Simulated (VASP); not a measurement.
Level of theory: LDA (Ceperley-Alder, Perdew-Zunger), VASP's LDA PAW potentials (set 64) (plane waves; VASP 6.6.1).

VASP ran on this input.

### INCAR
```
SYSTEM = RuSi
PREC = Accurate
ENCUT = 500
EDIFF = 1E-6
NELM = 100
ALGO = Normal
LREAL = .FALSE.
LASPH = .TRUE.
ISMEAR = 0
SIGMA = 0.05
LMAXMIX = 4
LWAVE = .FALSE.
LCHARG = .FALSE.
IBRION = 2
ISIF = 3
NSW = 40
EDIFFG = -0.02
PSTRESS = 450
```

POSCAR:
```
RuSi
1
    4.4637291873     0.0000000000    -0.0000000000
   -0.0000000000     4.4637291873     0.0000000000
   -0.0000000000     0.0000000000     4.4637291873
Si Ru
4 4
Direct
  0.1578131485   0.3421868515   0.6578131485
  0.6578131485   0.1578131485   0.3421868515
  0.8421868515   0.8421868515   0.8421868515
  0.3421868515   0.6578131485   0.1578131485
  0.8600677626   0.6399322374   0.3600677626
  0.3600677626   0.8600677626   0.6399322374
  0.1399322374   0.1399322374   0.1399322374
  0.6399322374   0.3600677626   0.8600677626
```

File KPOINTS:
```
Regular mesh
0
G
  5 5 5
0 0 0
```

POTCAR, in this order: Si Ru_pv (LDA.64 set). Program: vasp_std.

Output of the run:

### OSZICAR
```
       N       E                     dE             d eps       ncg     rms          rms(c)
DAV:   1     0.767532716890E+03    0.76753E+03   -0.40092E+04   946   0.170E+03
DAV:   2    -0.349609090244E+02   -0.80249E+03   -0.78647E+03   973   0.513E+02
DAV:   3    -0.729529435023E+02   -0.37992E+02   -0.37449E+02  1161   0.103E+02
DAV:   4    -0.736678992775E+02   -0.71496E+00   -0.71355E+00  1124   0.136E+01
DAV:   5    -0.736807468991E+02   -0.12848E-01   -0.12844E-01  1214   0.180E+00    0.469E+01
DAV:   6    -0.710248545903E+02    0.26559E+01   -0.17400E+01  1077   0.250E+01    0.128E+01
DAV:   7    -0.706907314990E+02    0.33412E+00   -0.18980E+00  1083   0.816E+00    0.104E+01
DAV:   8    -0.705866105345E+02    0.10412E+00   -0.30164E-01  1068   0.308E+00    0.676E-01
DAV:   9    -0.705849343339E+02    0.16762E-02   -0.12697E-02  1137   0.580E-01    0.443E-01
DAV:  10    -0.705844221231E+02    0.51221E-03   -0.24032E-03  1076   0.312E-01    0.133E-01
DAV:  11    -0.705844000327E+02    0.22090E-04   -0.21564E-04  1097   0.917E-02    0.594E-02
DAV:  12    -0.705844005866E+02   -0.55395E-06   -0.91601E-06  1073   0.194E-02
   1 F= -.45604227E+02 E0= -.45604218E+02  d E =-.456042E+02
       N       E                     dE             d eps       ncg     rms          rms(c)
DAV:   1    -0.706431116881E+02   -0.58712E-01   -0.12244E-01  1029   0.304E+00    0.836E-01
DAV:   2    -0.706382273450E+02    0.48843E-02   -0.38995E-02  1023   0.126E+00    0.193E-01
DAV:   3    -0.706378796223E+02    0.34772E-03   -0.17540E-03  1045   0.253E-01    0.587E-02
DAV:   4    -0.706378457927E+02    0.33830E-04   -0.35236E-04  1070   0.755E-02    0.198E-02
DAV:   5    -0.706378446164E+02    0.11763E-05   -0.27410E-05  1110   0.305E-02    0.229E-02
DAV:   6    -0.706378468308E+02   -0.22143E-05   -0.37796E-06   940   0.103E-02    0.217E-03
DAV:   7    -0.706378467624E+02    0.68332E-07   -0.55792E-07   551   0.385E-03
   2 F= -.45604014E+02 E0= -.45604005E+02  d E =0.213530E-03
       N       E                     dE             d eps       ncg     rms          rms(c)
DAV:   1    -0.706051583807E+02    0.32688E-01   -0.52341E-02  1017   0.198E+00    0.554E-01
DAV:   2    -0.706030523838E+02    0.21060E-02   -0.16579E-02  1025   0.826E-01    0.127E-01
DAV:   3    -0.706029068311E+02    0.14555E-03   -0.73584E-04  1047   0.164E-01    0.385E-02
DAV:   4    -0.706028920451E+02    0.14786E-04   -0.14896E-04  1042   0.494E-02    0.135E-02
DAV:   5    -0.706028916672E+02    0.37789E-06   -0.10973E-05  1030   0.192E-02    0.154E-02
DAV:   6    -0.706028926025E+02   -0.93534E-06   -0.15647E-06   701   0.707E-03
   3 F= -.45604305E+02 E0= -.45604296E+02  d E =-.772432E-04
```

OUTCAR:
```
------------------------ aborting loop because EDIFF is reached ----------------------------------------
  FORCE on cell =-STRESS in cart. coord.  units (eV):
  Direction    XX          YY          ZZ          XY          YZ          ZX
  --------------------------------------------------------------------------------------
  Total       24.9513974     24.9513974     24.9513974      0.0000000      0.0000000     -0.0000000
  in kB      449.1505209    449.1505209    449.1505209      0.0000000      0.0000000     -0.0000000
  external PRESSURE =      -0.8494791 kB  Pullay stress =     450.0000000 kB
  volume of cell :       89.00
      direct lattice vectors                 reciprocal lattice vectors
     4.464825769  0.000000000  0.000000000     0.223972906 -0.000000000 -0.000000000
     0.000000000  4.464825769 -0.000000000    -0.000000000  0.223972906 -0.000000000
     0.000000000  0.000000000  4.464825769    -0.000000000  0.000000000  0.223972906
 POSITION                                       TOTAL-FORCE (eV/Angst)
 -----------------------------------------------------------------------------------
      0.70480      1.52761      2.93721         0.007945     -0.007945      0.007945
      2.93721      0.70480      1.52761         0.007945      0.007945     -0.007945
      3.76003      3.76003      3.76003        -0.007945     -0.007945     -0.007945
      1.52761      2.93721      0.70480        -0.007945      0.007945      0.007945
      3.83991      2.85733      1.60750        -0.003140      0.003140     -0.003140
      1.60750      3.83991      2.85733        -0.003140     -0.003140      0.003140
      0.62491      0.62491      0.62491         0.003140      0.003140      0.003140
      2.85733      1.60750      3.83991         0.003140     -0.003140     -0.003140
 -----------------------------------------------------------------------------------
    total drift:                                0.000000      0.000000     -0.000000
  FREE ENERGIE OF THE ION-ELECTRON SYSTEM (eV)
  ---------------------------------------------------
  free  energy   TOTEN  =       -70.6028926025 eV

  energy  without entropy=      -70.6028746843  energy(sigma->0) =      -70.60288364
  enthalpy is  TOTEN    =       -45.6043045775 eV   P V=       24.9985880250

 reached required accuracy - stopping structural energy minimisation
```
(Selected blocks of OUTCAR.)

File CONTCAR:
```
RuSi
   1.00000000000000
     4.4648257685453094    0.0000000000000000    0.0000000000000000
     0.0000000000000000    4.4648257685453094   -0.0000000000000000
     0.0000000000000000    0.0000000000000000    4.4648257685453094
  Si              Ru
     4     4
Direct
     0.1578561299084652    0.3421438700915349    0.6578561299084652
     0.6578561299084652    0.1578561299084652    0.3421438700915349
     0.8421438700915348    0.8421438700915348    0.8421438700915348
     0.3421438700915349    0.6578561299084652    0.1578561299084652
     0.8600362131812804    0.6399637868187196    0.3600362131812875
     0.3600362131812875    0.8600362131812804    0.6399637868187196
     0.1399637868187125    0.1399637868187125    0.1399637868187125
     0.6399637868187196    0.3600362131812875    0.8600362131812804
```

OUTCAR:
```
 val. band max:       14.9935980193   @ k =   0.2000   0.0000   0.0000

 cond. band min:      15.2287310783   @ k =   0.4000   0.2000   0.0000


 Fermi energy:        15.1092055919

 k-point     1 :       0.0000    0.0000    0.0000
  band No.  band energies     occupation
      1     -28.0667      2.00000
      2     -28.0667      2.00000
      3     -28.0667      2.00000
      4     -27.8754      2.00000
      5     -27.8754      2.00000
      6     -27.8754      2.00000
      7     -27.7419      2.00000
      8     -27.6054      2.00000
      9     -27.6054      2.00000
     10     -27.4908      2.00000
     11     -27.4908      2.00000
     12     -27.4908      2.00000
     13       1.1811      2.00000
     14       5.6611      2.00000
     15       5.6611      2.00000
     16       5.6611      2.00000
     17       8.6106      2.00000
     18       8.6106      2.00000
     19       8.6106      2.00000
     20       9.4095      2.00000
     21       9.4095      2.00000
     22       9.4095      2.00000
     23       9.6989      2.00000
     24      10.5638      2.00000
     25      10.5638      2.00000
     26      10.8209      2.00000
     27      10.8209      2.00000
     28      10.8209      2.00000
     29      12.1562      2.00000
     30      12.1562      2.00000
     31      12.1562      2.00000
     32      14.4981      2.00000
     33      14.4981      2.00000
     34      14.4981      2.00000
     35      14.6856      2.00000
     36      14.6856      2.00000
     37      16.3930      0.00000
     38      16.3930      0.00000
     39      16.3930      0.00000
     40      18.9127      0.00000
     41      18.9127      0.00000
     42      18.9127      0.00000
     43      20.2479      0.00000

 k-point     2 :       0.2000    0.0000    0.0000
  band No.  band energies     occupation
      1     -28.1102      2.00000
      2     -28.0785      2.00000
      3     -28.0000      2.00000
      4     -27.9330      2.00000
      5     -27.9021      2.00000
...
```

The compound is RuSi in the B20 structure. This run relaxes it under an external pressure of 45 GPa. Symmetry was kept, so distortions that lower it aren't found.
